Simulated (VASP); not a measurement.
Output of a VASP run:

### OSZICAR
```
       N       E                     dE             d eps       ncg     rms           ort
DAV:   1     0.263877309500E+03    0.26388E+03   -0.16816E+04   780   0.123E+03
DAV:   2    -0.133465537125E+02   -0.27722E+03   -0.26665E+03   780   0.337E+02
DAV:   3    -0.278691886461E+02   -0.14523E+02   -0.14102E+02   780   0.840E+01
DAV:   4    -0.281836295452E+02   -0.31444E+00   -0.31347E+00   780   0.121E+01
DAV:   5    -0.281898211055E+02   -0.61916E-02   -0.61908E-02   780   0.201E+00
SDA:   6    -0.142465595507E+02    0.13943E+02   -0.61908E-02   780   0.118E+03   0.000E+00
CGA:   7    -0.251424736156E+02   -0.10896E+02   -0.10519E+02   780   0.583E+01   0.197E+01
CGA:   8    -0.259864062485E+02   -0.84393E+00   -0.84884E+00   780   0.101E+01   0.139E-01
CGA:   9    -0.261917102069E+02   -0.20530E+00   -0.20536E+00   780   0.409E+00  -0.202E-02
CGA:  10    -0.262793271544E+02   -0.87617E-01   -0.87832E-01   780   0.145E+00  -0.460E-02
CGA:  11    -0.263049952172E+02   -0.25668E-01   -0.25666E-01   780   0.279E-01  -0.144E-03
CGA:  12    -0.263113706321E+02   -0.63754E-02   -0.63762E-02   780   0.966E-02  -0.366E-04
CGA:  13    -0.263141417376E+02   -0.27711E-02   -0.27733E-02   780   0.341E-02  -0.270E-04
CGA:  14    -0.263150380932E+02   -0.89636E-03   -0.89554E-03   780   0.141E-02   0.124E-04
CGA:  15    -0.263153767432E+02   -0.33865E-03   -0.33812E-03   780   0.671E-03   0.160E-04
CGA:  16    -0.263155400299E+02   -0.16329E-03   -0.16313E-03   780   0.208E-03   0.512E-05
CGA:  17    -0.263156025761E+02   -0.62546E-04   -0.62503E-04   780   0.670E-04   0.495E-06
CGA:  18    -0.263156249762E+02   -0.22400E-04   -0.22897E-04   780   0.249E-04  -0.418E-05
CGA:  19    -0.263156320104E+02   -0.70342E-05   -0.71476E-05   780   0.136E-04  -0.158E-05
CGA:  20    -0.263156350186E+02   -0.30082E-05   -0.29991E-05   780   0.573E-05  -0.139E-05
CGA:  21    -0.263156363741E+02   -0.13554E-05   -0.13492E-05   780   0.148E-05   0.236E-06
CGA:  22    -0.263156368544E+02   -0.48033E-06   -0.47120E-06   780   0.355E-06   0.127E-06
   1 F= -.26315637E+02 E0= -.26315582E+02  d E =-.165108E-03  mag=     6.7054
```

File OUTCAR:
```
------------------------ aborting loop because EDIFF is reached ----------------------------------------
  FORCE on cell =-STRESS in cart. coord.  units (eV):
  Direction    XX          YY          ZZ          XY          YZ          ZX
  --------------------------------------------------------------------------------------
  Total       -1.3541113     -1.3541114     -2.2550710      0.0000000      0.0000000      0.0000000
  in kB      -25.3662131    -25.3662142    -42.2436562      0.0000000      0.0000000      0.0000000
  external PRESSURE =     -30.9920278 kB  Pullay stress =       0.0000000 kB
  volume of cell :       85.53
      direct lattice vectors                 reciprocal lattice vectors
     2.065000000 -3.576685000  0.000000000     0.242130751 -0.139794251  0.000000000
     2.065000000  3.576685000  0.000000000     0.242130751  0.139794251  0.000000000
     0.000000000  0.000000000  5.790000000     0.000000000  0.000000000  0.172711572
 POSITION                                       TOTAL-FORCE (eV/Angst)
 -----------------------------------------------------------------------------------
      0.00000      0.00000      2.89500        -0.000000      0.000000      0.000000
      0.00000      0.00000      0.00000        -0.000000     -0.000000      0.000000
      2.06500      1.19223      1.44750        -0.000000      0.000000      0.000000
      2.06500     -1.19223      4.34250         0.000000     -0.000000      0.000000
 -----------------------------------------------------------------------------------
    total drift:                                0.000000      0.000000      0.000000
  FREE ENERGIE OF THE ION-ELECTRON SYSTEM (eV)
  ---------------------------------------------------
  free  energy   TOTEN  =       -26.3156368544 eV

  energy  without entropy=      -26.3154717461  energy(sigma->0) =      -26.31558182

 total charge

# of ion       s       p       d       tot
------------------------------------------
    1        0.274   6.211   5.036  11.521
    2        0.274   6.211   5.036  11.521
    3        1.142   1.268   0.041   2.451
    4        1.142   1.268   0.041   2.451
--------------------------------------------------
tot          2.832  14.957  10.154  27.943

 magnetization (x)

# of ion       s       p       d       tot
------------------------------------------
    1        0.038   0.027   3.330   3.394
    2        0.038   0.027   3.330   3.394
    3        0.012  -0.144   0.006  -0.126
    4        0.012  -0.144   0.006  -0.126
--------------------------------------------------
tot          0.098  -0.235   6.672   6.535
```
(Selected blocks of OUTCAR.)

**POSCAR**
```
MnSb
1
    2.0650000000    -3.5766850000     0.0000000000
    2.0650000000     3.5766850000     0.0000000000
    0.0000000000     0.0000000000     5.7900000000
Mn Sb
2 2
Direct
  0.0000000000   0.0000000000   0.5000000000
  0.0000000000   0.0000000000   0.0000000000
  0.3333330000   0.6666670000   0.2500000000
  0.6666670000   0.3333330000   0.7500000000
```

Problem. Reconstruct the remaining input files.

Solution. This is not unique; one that fits is the input of the run itself, PBE GGA, plane waves, VASP's PBE PAW potentials (set 64).

**INCAR**
```
SYSTEM = MnSb
PREC = Accurate; ENCUT = 400; LREAL = F
LASPH = T
EDIFF = 1E-6; NELM = 100; ALGO = All
LMAXMIX = 4
ISMEAR = 1; SIGMA = 0.1
GGA = PE
MAGMOM = 3.6 3.6 0.0 0.0
ISPIN = 2
ISIF = 2
LWAVE = F; LCHARG = F; LORBIT = 10
```

KPOINTS:
```
Automatic mesh
0
Gamma
8 8 5
0 0 0
```

POTCAR, in this order: Mn_pv Sb (PBE.64 set). Program: vasp_std.

The moments were started parallel, and other spin orders were not tried in this run.

The compound is MnSb in the NiAs type structure. The cell was not relaxed at this level. The run is one of a series of settings (ALGO = All against the base run), some of them coarse on purpose.
